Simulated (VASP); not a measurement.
Level of theory: optB88-vdW, VASP's PBE PAW potentials (set 64) (plane waves; VASP).

VASP input:

**POSCAR**
```
TlCl
1
    3.8361607140     0.0000000000     0.0000000000
    0.0000000000     3.8361607140     0.0000000000
    0.0000000000     0.0000000000     3.8361607140
Tl Cl
1 1
Direct
  0.0000000000   0.0000000000   0.0000000000
  0.5000000000   0.5000000000   0.5000000000
```

INCAR:
```
# general
SYSTEM   = TlCl
PREC     = Accurate
ENCUT    = 520
LREAL    = .False.
LASPH    = .True.

# electronic loop
EDIFF    = 1E-7
NELM     = 100
ALGO     = Normal
LMAXMIX  = 4

# smearing
ISMEAR   = 0
SIGMA    = 0.05

# functional
GGA      = BO
LUSE_VDW = .True.
AGGAC    = 0.0
PARAM1   = 0.1833333333
PARAM2   = 0.22

# ions
ISIF     = 2

# output
LWAVE    = .False.
LCHARG   = .False.
```

**KPOINTS**
```
Automatic
0
gamma
 7 7 7
0 0 0
```

POTCAR, in this order: Tl_d Cl (PBE.64 set). Program: vasp_std.

The run wrote:

File OSZICAR:
```
       N       E                     dE             d eps       ncg     rms          rms(c)
DAV:   1     0.106594448830E+03    0.10659E+03   -0.10001E+04   568   0.125E+03
DAV:   2     0.248414321124E+01   -0.10411E+03   -0.10000E+03   722   0.262E+02
DAV:   3    -0.179984330057E+01   -0.42840E+01   -0.42789E+01   614   0.481E+01
DAV:   4    -0.182972230153E+01   -0.29879E-01   -0.29877E-01   680   0.489E+00
DAV:   5    -0.183013084581E+01   -0.40854E-03   -0.40854E-03   668   0.550E-01    0.310E+00
DAV:   6    -0.142185759780E+01    0.40827E+00   -0.84998E-01   620   0.543E+00    0.194E+00
DAV:   7    -0.139771340995E+01    0.24144E-01   -0.16323E-01   584   0.216E+00    0.122E+00
DAV:   8    -0.139755946344E+01    0.15395E-03   -0.24070E-02   584   0.125E+00    0.204E-01
DAV:   9    -0.139704765538E+01    0.51181E-03   -0.22390E-03   704   0.279E-01    0.103E-01
DAV:  10    -0.139725985917E+01   -0.21220E-03   -0.63614E-04   578   0.165E-01    0.308E-02
DAV:  11    -0.139725850671E+01    0.13525E-05   -0.27841E-05   644   0.439E-02    0.851E-03
DAV:  12    -0.139725897251E+01   -0.46581E-06   -0.28983E-06   632   0.135E-02    0.320E-03
DAV:  13    -0.139725929273E+01   -0.32021E-06   -0.52538E-07   602   0.624E-03    0.126E-03
DAV:  14    -0.139725925728E+01    0.35443E-07   -0.82104E-08   364   0.189E-03
   1 F= -.13972593E+01 E0= -.13972593E+01  d E =-.195039E-11
```

### OUTCAR
```
------------------------ aborting loop because EDIFF is reached ----------------------------------------
  FORCE on cell =-STRESS in cart. coord.  units (eV):
  Direction    XX          YY          ZZ          XY          YZ          ZX
  --------------------------------------------------------------------------------------
  Total       -0.0168709     -0.0168709     -0.0168709      0.0000000      0.0000000      0.0000000
  in kB       -0.4788046     -0.4788046     -0.4788046      0.0000000      0.0000000      0.0000000
  external PRESSURE =      -0.4788046 kB  Pullay stress =       0.0000000 kB
  volume of cell :       56.45
      direct lattice vectors                 reciprocal lattice vectors
     3.836160714  0.000000000  0.000000000     0.260677295  0.000000000  0.000000000
     0.000000000  3.836160714  0.000000000     0.000000000  0.260677295  0.000000000
     0.000000000  0.000000000  3.836160714     0.000000000  0.000000000  0.260677295
  FREE ENERGIE OF THE ION-ELECTRON SYSTEM (eV)
  ---------------------------------------------------
  free  energy   TOTEN  =        -1.3972592573 eV

  energy  without entropy=       -1.3972592573  energy(sigma->0) =       -1.39725926
```
(Selected blocks of OUTCAR.)

The compound is TlCl in the CsCl type structure. It was relaxed first.
